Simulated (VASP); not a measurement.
Level of theory: PBE GGA, VASP's PBE PAW potentials (set 64) (plane waves; VASP 6.6.1).

VASP ran on this input.

POSCAR:
```
TiC(100) slab
1
    3.0647598388     0.0000000000     0.0000000000
    0.0000000000     3.0647598388     0.0000000000
    0.0000000000     0.0000000000    32.3515395623
Ti C
8 8
Direct
  1.0000000000   0.5000000000   0.2676981912
  0.5000000000   0.0000000000   0.3330662783
  1.0000000000   0.5000000000   0.3996568263
  0.5000000000   1.0000000000   0.4665496113
  1.0000000000   0.5000000000   0.5334503887
  0.5000000000   1.0000000000   0.6003431737
  1.0000000000   0.5000000000   0.6669337217
  0.5000000000   1.0000000000   0.7323018088
  0.0000000000   0.5000000000   0.3319289698
  0.5000000000   0.0000000000   0.2640220537
  0.0000000000   0.5000000000   0.4664597164
  0.5000000000   1.0000000000   0.3990017094
  0.0000000000   0.5000000000   0.6009982906
  0.5000000000   1.0000000000   0.5335402836
  1.0000000000   0.5000000000   0.7359779463
  0.5000000000   1.0000000000   0.6680710302
```

### KPOINTS
```
Automatic mesh
0
Gamma
9 9 1
0 0 0
```

**INCAR**
```
! general
SYSTEM   =  TiC(100) slab
PREC     =  Normal
ENCUT    =  450
LREAL    =  .False.
LASPH    =  .True.   ! aspherical one-centre terms

! electronic loop
EDIFF    =  1E-6
NELM     =  100   ! most electronic steps
NELMIN   =  4
ALGO     =  Normal
LMAXMIX  =  4

! smearing
ISMEAR   =  1
SIGMA    =  0.1   ! width (eV)

! functional
GGA      =  PE   ! PBE

! output
LWAVE    =  .False.
LCHARG   =  .False.
LORBIT   =  11   ! lm-projected
LVHAR    =  .True.

! other
LDIPOL   =  .True.
IDIPOL   =  3
DIPOL    =  0.5 0.5 0.5
```

POTCAR, in this order: Ti_sv C (PBE.64 set). Program: vasp_std. Read from the step before: WAVECAR.

The resulting files:

File OSZICAR:
```
       N       E                     dE             d eps       ncg     rms          rms(c)
DAV:   1    -0.147796850644E+03   -0.14780E+03   -0.99184E-03  3500   0.136E+00    0.193E-01
DAV:   2    -0.147807481971E+03   -0.10631E-01   -0.77055E-02  3432   0.411E+00    0.413E-01
DAV:   3    -0.147792685478E+03    0.14796E-01   -0.20140E-02  3488   0.199E+00    0.421E-02
DAV:   4    -0.147792781786E+03   -0.96308E-04   -0.16390E-03  2956   0.179E-01    0.159E-02
DAV:   5    -0.147792792231E+03   -0.10446E-04   -0.14317E-04  3104   0.616E-02    0.104E-02
DAV:   6    -0.147792790505E+03    0.17261E-05   -0.14501E-05  2880   0.406E-02    0.466E-03
DAV:   7    -0.147792790862E+03   -0.35656E-06   -0.32183E-06  2040   0.157E-02
   1 F= -.14779279E+03 E0= -.14779245E+03  d E =-.103491E-02
```

**OUTCAR**
```
------------------------ aborting loop because EDIFF is reached ----------------------------------------
  FORCE on cell =-STRESS in cart. coord.  units (eV):
  Direction    XX          YY          ZZ          XY          YZ          ZX
  --------------------------------------------------------------------------------------
  Total       -4.7523163     -4.7523163     -1.2258342      0.0000000      0.0000000      0.0000000
  in kB      -25.0569422    -25.0569422     -6.4633021      0.0000000      0.0000000      0.0000000
  external PRESSURE =     -18.8590622 kB  Pullay stress =       0.0000000 kB
  volume of cell :      303.87
      direct lattice vectors                 reciprocal lattice vectors
     3.064759839  0.000000000  0.000000000     0.326289841  0.000000000  0.000000000
     0.000000000  3.064759839  0.000000000     0.000000000  0.326289841  0.000000000
     0.000000000  0.000000000 32.351539562     0.000000000  0.000000000  0.030910430
 POSITION                                       TOTAL-FORCE (eV/Angst)
 -----------------------------------------------------------------------------------
      0.00000      1.53238      8.66045        -0.000000     -0.000000      0.011564
      1.53238      0.00000     10.77521        -0.000000      0.000000      0.005796
      0.00000      1.53238     12.92951        -0.000000      0.000000      0.008646
      1.53238      0.00000     15.09360        -0.000000     -0.000000     -0.001789
      0.00000      1.53238     17.25794         0.000000     -0.000000      0.001789
      1.53238      0.00000     19.42203        -0.000000     -0.000000     -0.008646
      0.00000      1.53238     21.57633        -0.000000     -0.000000     -0.005796
      1.53238      0.00000     23.69109         0.000000     -0.000000     -0.011564
      0.00000      1.53238     10.73841        -0.000000      0.000000      0.011240
      1.53238      0.00000      8.54152        -0.000000      0.000000      0.013123
      0.00000      1.53238     15.09069        -0.000000      0.000000     -0.003719
      1.53238      0.00000     12.90832        -0.000000      0.000000      0.011733
      0.00000      1.53238     19.44322        -0.000000     -0.000000     -0.011733
      1.53238      0.00000     17.26085        -0.000000     -0.000000      0.003719
      0.00000      1.53238     23.81002        -0.000000     -0.000000     -0.013123
      1.53238      0.00000     21.61313        -0.000000     -0.000000     -0.011240
 -----------------------------------------------------------------------------------
    total drift:                                0.000000     -0.000000      0.000000
  FREE ENERGIE OF THE ION-ELECTRON SYSTEM (eV)
  ---------------------------------------------------
  free  energy   TOTEN  =      -147.7927908616 eV

  energy  without entropy=     -147.7917559542  energy(sigma->0) =     -147.79244589

 total charge

# of ion       s       p       d       tot
------------------------------------------
    1        2.195   6.209   1.928  10.331
    2        2.199   6.245   1.943  10.388
    3        2.197   6.245   1.945  10.388
    4        2.197   6.244   1.948  10.388
    5        2.197   6.244   1.948  10.388
    6        2.197   6.245   1.945  10.388
    7        2.199   6.245   1.943  10.388
    8        2.195   6.209   1.928  10.331
    9        0.897   1.522   0.000   2.419
   10        0.904   1.428   0.000   2.332
   11        0.898   1.505   0.000   2.403
   12        0.898   1.507   0.000   2.405
   13        0.898   1.507   0.000   2.405
   14        0.898   1.505   0.000   2.403
   15        0.904   1.428   0.000   2.332
   16        0.897   1.522   0.000   2.419
--------------------------------------------------
tot         24.768  61.810  15.528 102.107
```
(Selected blocks of OUTCAR.)

At this cut-off the stress carries a Pulay error, which pulls relaxed volumes low.

The cell is a thin slab with vacuum, built from TiC (rock salt): (100) face.
